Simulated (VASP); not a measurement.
These are PBE GGA, VASP's PBE PAW potentials (set 64) (plane waves; VASP 6.6.1) values and carry that method's errors. For the first row: Run with 520 eV cut-off, 16×16×16 Γ-centred mesh, tetrahedra with Blöchl corrections, potentials Ta_pv C.

| system | energy (eV/atom) |
|---|---|
| TaC (rock salt) | -11.1005 |
| Ta (bcc) | -11.8112 |
| C (graphite) | -9.2262 |

The references are the elements' solids at the same level; no temperature or zero-point terms are added.    Without a dispersion term in the relaxation, distances and binding between the weakly bound layers, chains or molecules are unreliable, and so is what depends on them.

### Question
What is the formation energy per atom of TaC?

### Answer
The references average (1×(-11.8112) + 1×(-9.2262))/2 = -10.5187 eV, so the formation energy is -11.1005 − (-10.5187) = -0.582 eV/atom.
